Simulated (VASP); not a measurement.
Data:

```
CELL_PARAMETERS angstrom
      3.83393     0.00000     0.00000
      0.00000     3.83393     0.00000
      0.00000     0.00000     3.83393
ATOMIC_POSITIONS crystal
  Tl 0.00000 0.00000 0.00000
  Cl 0.50000 0.50000 0.50000
```

Calculation: r2SCAN meta-GGA with spin-orbit coupling, VASP's PBE PAW potentials (set 64) (plane waves; VASP). Numerical set-up: 400 eV cut-off, 6×6×6 Γ-centred mesh, Gaussian smearing of 0.050 eV, potentials Tl_d Cl.

Task: What does the run give for the energy per atom (σ→0), band gap (over mesh and band path) with the smallest direct gap where there is one?

Result: 
| Item | Value |
|---|---|
| band gap (over mesh and band path) | 2.08 eV |
| smallest direct gap (over mesh and band path) | 2.38 eV |
| energy per atom (σ→0) | -30.858 eV/atom |

The compound is TlCl in the CsCl type structure. It was relaxed first.
